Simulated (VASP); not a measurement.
# TmAl2 (P6/mmm) in VASP: single point with PBEsol

Aim: the single point of TmAl2 with PBEsol.

Everything below comes from runs of VASP 6.6.1. Logs are shortened: lines on timing, memory, paths and dates and some standing lists are left out, and cuts for length are marked.

## (1) Starting point

The structure is hexagonal, space group P6/mmm (No. 191). The conventional cell has a = 4.570 Å, b = 4.570 Å, c = 3.334 Å, α = 90.00°, β = 90.00°, γ = 120.00°. Tm (site symmetry 6/mmm) has 12 Al at 3.12 Å and 2 Tm at 3.33 Å as nearest neighbours. Around Al (site symmetry -6m2) lie 3 Al at 2.64 Å.

The cell comes from a database or a generator and needn't be the stable form of this composition.

## (2) Single point, PBEsol, collinear spin, typed start

Contents of INCAR:

```
  PREC = Accurate
  ENCUT = 520
  EDIFF = 1E-6
  ISMEAR = 0
  SIGMA = 0.05
  LREAL = F
  LASPH = T
  NELM = 150
  ALGO = Normal
  ISIF = 2
  LWAVE = F
  LCHARG = T
  ISPIN = 2
  MAGMOM = 2 0 0
  LORBIT = 11
  LMAXMIX = 6
  GGA = PS
  LELF = T
  LVHAR = T
  NBANDS = 26
```

Contents of KPOINTS:

```
Automatic mesh
0
Gamma
  10 10 8
```

Contents of POSCAR:

```
TmAl2
1.0
    4.5697417697      0.0000000000      0.0000000000
   -2.2848708848      3.9575124613      0.0000000000
    0.0000000000      0.0000000000      3.3342692803
Tm Al
1 2
Direct
    0.0000000000      0.0000000000      0.0000000000
    0.3333333333      0.6666666667      0.5000000000
    0.6666666667      0.3333333333      0.5000000000
```

Potentials or basis: VASP PAW PBE potentials, release 64 (Tm, Al).

Started as:

```bash
$ cat potpaw_PBE.64/Tm/POTCAR potpaw_PBE.64/Al/POTCAR > POTCAR
$ mpirun -np 1 vasp_std > vasp.out
```

OUTCAR:

```text
PREC = Accurate
   ENCUT = 520
   EDIFF = 1E-6
   ISMEAR = 0
   LREAL = F
   LASPH = T
   NELM = 150
   ISIF = 2
   ISPIN = 2
   LORBIT = 11
   GGA = PS

 ion  position               nearest neighbor table
   1  0.000  0.000  0.000-   2 3.12   3 3.12   2 3.12   3 3.12   2 3.12   2 3.12   3 3.12   3 3.12
                             3 3.12   3 3.12   2 3.12   2 3.12
   2  0.333  0.667  0.500-   3 2.64   3 2.64   3 2.64   1 3.12   1 3.12   1 3.12   1 3.12   1 3.12
                             1 3.12
   3  0.667  0.333  0.500-   2 2.64   2 2.64   2 2.64   1 3.12   1 3.12   1 3.12   1 3.12   1 3.12
                             1 3.12

  LATTYP: Found a hexagonal cell.
 ALAT       =     4.5697417697
 C/A-ratio  =     0.7296406336

  Lattice vectors:

 A1 = (   4.5697417697,   0.0000000000,   0.0000000000)
 A2 = (  -2.2848708848,   3.9575124613,   0.0000000000)
 A3 = (   0.0000000000,   0.0000000000,   3.3342692803)

Analysis of symmetry for initial positions (statically):
=====================================================================
 Subroutine PRICEL returns:
 Original cell was already a primitive cell.

 Routine SETGRP: Setting up the symmetry group for a
 hexagonal supercell.

 Subroutine GETGRP returns: Found 24 space group operations
 (whereof 24 operations were pure point group operations)
 out of a pool of 24 trial point group operations.

The static configuration has the point symmetry D_6h.

Analysis of symmetry for dynamics (positions and initial velocities):
=====================================================================
 Subroutine PRICEL returns:
 Original cell was already a primitive cell.

 Routine SETGRP: Setting up the symmetry group for a
 hexagonal supercell.

 Subroutine GETGRP returns: Found 24 space group operations
 (whereof 24 operations were pure point group operations)
 out of a pool of 24 trial point group operations.

The dynamic configuration has the point symmetry D_6h.

Analysis of structural, dynamic, and magnetic symmetry:
=====================================================================
 Subroutine PRICEL returns:
 Original cell was already a primitive cell.

 Routine SETGRP: Setting up the symmetry group for a
 hexagonal supercell.

 Subroutine GETGRP returns: Found 24 space group operations
 (whereof 24 operations were pure point group operations)
 out of a pool of 24 trial point group operations.

The overall configuration has the point symmetry D_6h.

 Subroutine INISYM returns: Found 24 space group operations
 (whereof 24 operations are pure point group operations),
 and found     1 'primitive' translations

----------------------------------------------------------------------------------------

                                     Primitive cell

  volume of cell :      60.2996

  direct lattice vectors                    reciprocal lattice vectors
     4.569741770  0.000000000  0.000000000     0.218830746  0.126341990  0.000000000
    -2.284870885  3.957512461  0.000000000     0.000000000  0.252683980  0.000000000
     0.000000000  0.000000000  3.334269280     0.000000000  0.000000000  0.299915788

  length of vectors
     4.569741770  4.569741770  3.334269280     0.252683980  0.252683980  0.299915788

  position of ions in fractional coordinates (direct lattice)
     0.000000000  0.000000000  0.000000000
     0.333333333  0.666666667  0.500000000
     0.666666667  0.333333333  0.500000000

  ion indices of the primitive-cell ions
   primitive index   ion index
                 1           1
                 2           2
                 3           3

----------------------------------------------------------------------------------------

 KPOINTS: Automatic mesh

Automatic generation of k-mesh.
 Grid dimensions read from file:
 generate k-points for:   10   10    8

 Generating k-lattice:

  Cartesian coordinates                     Fractional coordinates (reciprocal lattice)
     0.021883075  0.012634199  0.000000000     0.100000000  0.000000000  0.000000000
     0.000000000  0.025268398  0.000000000     0.000000000  0.100000000  0.000000000
     0.000000000  0.000000000  0.037489474     0.000000000  0.000000000  0.125000000

  Length of vectors
     0.025268398  0.025268398  0.037489474

  Shift w.r.t. Gamma in fractional coordinates (k-lattice)
     0.000000000  0.000000000  0.000000000

 Subroutine IBZKPT returns following result:
 ===========================================

 Found     70 irreducible k-points:

 Following reciprocal coordinates:
            Coordinates               Weight
  0.000000  0.000000  0.000000      1.000000
  0.100000 -0.000000  0.000000      6.000000
  0.200000 -0.000000  0.000000      6.000000
  0.300000 -0.000000  0.000000      6.000000
  0.400000  0.000000  0.000000      6.000000
  0.500000 -0.000000  0.000000      3.000000
[... 16 lines left out ...]
  0.300000  0.100000  0.125000     24.000000
  0.400000  0.100000  0.125000     24.000000
 [... further k-points ...]
   k-points           NKPTS =     70   k-points in BZ     NKDIM =     70   number of bands    NBANDS=     26
   number of dos      NEDOS =    301   number of ions     NIONS =      3
   total plane-waves  NPLWV =  36288
   dimension x,y,z NGX =    36 NGY =   36 NGZ =   28
   dimension x,y,z NGXF=    72 NGYF=   72 NGZF=   56
   ions per type =               1   2
   NGX,Y,Z   is equivalent  to a cutoff of  13.10, 13.10, 13.96 a.u.
   NGXF,Y,Z  is equivalent  to a cutoff of  26.19, 26.19, 27.92 a.u.
 SYSTEM =  unknown system
   PREC   = accura    normal or accurate (medium, high low for compatibility)
   ISTART =      0    job   : 0-new  1-cont  2-samecut
   ICHARG =      2    charge: 1-file 2-atom 10-const
   ISPIN  =      2    spin polarized calculation?
   LNONCOLLINEAR =      F non collinear calculations
   LSORBIT =      F    spin-orbit coupling
   LASPH  =      T    aspherical Exc in radial PAW
   ENCUT  =  520.0 eV  38.22 Ry    6.18 a.u.   8.50  8.50  6.20*2*pi/ulx,y,z
   NELM   =    150;   NELMIN=  2; NELMDL= -5     # of ELM steps
   EDIFF  = 0.1E-05   stopping-criterion for ELM
   LREAL  =      F    real-space projection
   EDIFFG = 0.1E-04   stopping-criterion for IOM
   NSW    =      0    number of steps for IOM
   IBRION =     -1    ionic relax: 0-MD 1-quasi-New 2-CG
   NFREE  =      0    steps in history (QN), initial steepest desc. (CG)
   ISIF   =      2    stress and relaxation
   ISYM   =      2    0-nonsym 1-usesym 2-fastsym
   POTIM  = 0.5000    time-step for ionic-motion
   TEBEG  =    0.0;   TEEND  =   0.0 temperature during run
   PSTRESS=    0.0 pullay stress
   NELECT =      29.0000    total number of electrons
   NUPDOWN=      -1.0000    fix difference up-down
   EMIN   =  10.00;   EMAX   =-10.00  energy-range for DOS
   EFERMI =   0.00;   METHOD = LEGACY
   ISMEAR =     0;   SIGMA  =   0.05  broadening in eV -4-tet -1-fermi 0-gaus
   EFERMI_NEDOS =   21; number of points for ismear=-14 and -15
   IALGO  =     38    algorithm
   IMIX   =      4    mixing-type and parameters
     AMIX     =   0.40;   BMIX     =  1.00
     AMIX_MAG =   1.60;   BMIX_MAG =  1.00
  volume/ion in A,a.u.               =      20.10       135.64
  Fermi-wavevector in a.u.,A,eV,Ry     =   1.282634  2.423826 22.383611  1.645149
  Thomas-Fermi vector in A             =   2.414934
   LORBIT       =     11    0 simple, 1 ext, 2 COOP (PROOUT), +10 PAW based schemes
   GGA     = PS    functional components
   LHFCALC =     F    Hartree Fock is set to
   AEXX    =    0.0000 exact exchange contribution
   IVDW    =     0    specifies the selected vdW correction
   LEPSILON=     F    determine dielectric tensor
   LRPA    =     F    only Hartree local field effects (RPA)
 spin polarized calculation
 Gauss-broadening in eV      SIGMA  =   0.05
  energy-cutoff  :      520.00
  volume of cell :       60.30
 maximum number of plane-waves:      1650
 NGX is ok and might be reduce to    36
   NGX = 17   NGY = 17   NGZ = 13

 number of electron      28.9999995 magnetization       1.2810857

 Free energy of the ion-electron system (eV)
  ---------------------------------------------------
  ext. energy  EPLUGINS =         0.00000000
  ---------------------------------------------------
  free energy    TOTEN  =       -13.79675817 eV

  energy without entropy =      -13.78347072  energy(sigma->0) =      -13.79011444

 E-fermi :   5.0127     XC(G=0): -10.5580

 val. band max:        5.0101964736   @ k =   0.1000   0.1000   0.1250
 cond. band min:       5.0142588675   @ k =   0.2000  -0.0000   0.5000
 fundamental gap:      0.0040623939
 Fermi energy:         5.0126602489

 spin component 1

 k-point     1 :       0.0000    0.0000    0.0000
  band No.  band energies     occupation
      1     -45.0956      1.00000
      2     -18.3111      1.00000
      3     -18.3111      1.00000
      4     -18.0144      1.00000
      5      -3.7726      1.00000
      6       3.1654      1.00000
[... 18 lines left out ...]
     25      15.3584      0.00000
     26      15.7221      0.00000
[... 644 lines left out ...]
      4     -18.0936      1.00000
      5      -1.4890      1.00000
      6      -0.5423      1.00000
[... 18 lines left out ...]
     25      14.4237      0.00000
     26      15.6129      0.00000

 [... further k-points ...]

 spin component 2

 k-point     1 :       0.0000    0.0000    0.0000
  band No.  band energies     occupation
      1     -44.5200      1.00000
      2     -17.9228      1.00000
      3     -17.9228      1.00000
      4     -17.6169      1.00000
      5      -3.7870      1.00000
      6       3.1657      1.00000
[... 18 lines left out ...]
     25      15.3375      0.00000
     26      15.8301      0.00000
[... 644 lines left out ...]
      4     -17.6998      1.00000
      5      -1.4920      1.00000
      6      -0.5500      1.00000
[... 18 lines left out ...]
     25      14.4684      0.00000
     26      15.6433      0.00000

 [... further k-points ...]

------------------------ aborting loop because EDIFF is reached ----------------------------------------

  FORCE on cell =-STRESS in cart. coord.  units (eV):
  Direction    XX          YY          ZZ          XY          YZ          ZX
  --------------------------------------------------------------------------------------
  -------------------------------------------------------------------------------------
  Total        0.1058942      0.1058942     -0.0019894      0.0000000      0.0000000     -0.0000000
  in kB        2.8136368      2.8136368     -0.0528590      0.0000000      0.0000000     -0.0000000
  external PRESSURE =       1.8581382 kB  Pullay stress =       0.0000000 kB

 VOLUME and BASIS-vectors are now :
 -----------------------------------------------------------------------------
  energy-cutoff  :      520.00
  volume of cell :       60.30
      direct lattice vectors                 reciprocal lattice vectors
     4.569741770  0.000000000  0.000000000     0.218830746  0.126341990  0.000000000
    -2.284870885  3.957512461  0.000000000     0.000000000  0.252683980  0.000000000
     0.000000000  0.000000000  3.334269280     0.000000000  0.000000000  0.299915788

 POSITION                                       TOTAL-FORCE (eV/Angst)
 -----------------------------------------------------------------------------------
      0.00000      0.00000      0.00000        -0.000000      0.000000     -0.000000
     -0.00000      2.63834      1.66713        -0.000000      0.000000      0.000000
      2.28487      1.31917      1.66713         0.000000      0.000000     -0.000000
 -----------------------------------------------------------------------------------
    total drift:                                0.000000     -0.000000     -0.000000

  FREE ENERGIE OF THE ION-ELECTRON SYSTEM (eV)
  ---------------------------------------------------
  free  energy   TOTEN  =       -13.7967581660 eV

  energy  without entropy=      -13.7834707164  energy(sigma->0) =      -13.79011444

 total charge

# of ion       s       p       d       f       tot
--------------------------------------------------
    1        2.148   5.990   0.541  12.422  21.102
    2        0.425   0.385   0.000   0.000   0.810
    3        0.425   0.385   0.000   0.000   0.810
--------------------------------------------------
tot          2.997   6.761   0.541  12.422  22.722

 magnetization (x)

# of ion       s       p       d       f       tot
--------------------------------------------------
    1        0.002  -0.015  -0.004   1.346   1.329
    2       -0.001  -0.001   0.000   0.000  -0.002
    3       -0.001  -0.001   0.000   0.000  -0.002
--------------------------------------------------
tot         -0.000  -0.018  -0.004   1.346   1.325
```

Run time: 5.9 min. Hardware: 1 thread of Intel Xeon Platinum 8488C (Sapphire Rapids), shared host; peak memory 0.34 GiB.

What came out:

* Free energy: -13.7968 eV
* Pressure: 0.2 GPa
* Band gap on the k mesh: none (metal or under the smearing width)
* Net moment: 1.28 μB per cell
* Site moments: Tm +1.33; Al -0.00 μB
* Valence electrons inside the program's atomic spheres: Tm 21.10; Al 0.81

Stress tensor (GPa, compression positive):
```
 0.28  0.00  0.00
 0.00  0.28  0.00
 0.00  0.00 -0.01
```

Levels at points of the mesh, in eV from the Fermi level:
Spin up:
| k point | band 13 | band 14 | band 15 | band 16 | band 17 | band 18 |
| --- | --- | --- | --- | --- | --- | --- |
| (0.00, 0.00, 0.00) | -1.06 | -1.06 | 0.24 | 0.47 | 2.31 | 2.31 |
| (0.50, 0.00, 0.00) | -1.09 | -1.06 | -1.05 | 2.82 | 2.82 | 2.82 |
| (0.00, 0.00, 0.50) | -1.16 | -0.09 | -0.09 | 1.06 | 1.06 | 1.54 |
| (0.50, 0.00, 0.50) | -1.17 | -1.11 | -1.10 | -1.04 | 2.63 | 3.13 |
Spin down:
| k point | band 12 | band 13 | band 14 | band 15 | band 16 | band 17 |
| --- | --- | --- | --- | --- | --- | --- |
| (0.00, 0.00, 0.00) | -0.17 | -0.17 | 0.02 | 0.26 | 0.64 | 2.36 |
| (0.50, 0.00, 0.00) | -0.25 | -0.14 | -0.10 | 0.12 | 2.84 | 2.86 |
| (0.00, 0.00, 0.50) | -0.11 | 0.02 | 0.02 | 0.03 | 1.19 | 1.19 |
| (0.50, 0.00, 0.50) | -0.32 | -0.28 | -0.03 | 0.02 | 0.06 | 2.65 |

Caveat: the magnetic or orbital state may not be the lowest; the PAW data sets were made with another functional, which shifts forces and pressure a little; spin-orbit coupling is left out, which moves the levels of the heavy elements; without U or exact exchange the f levels are misplaced, which can shift volumes.
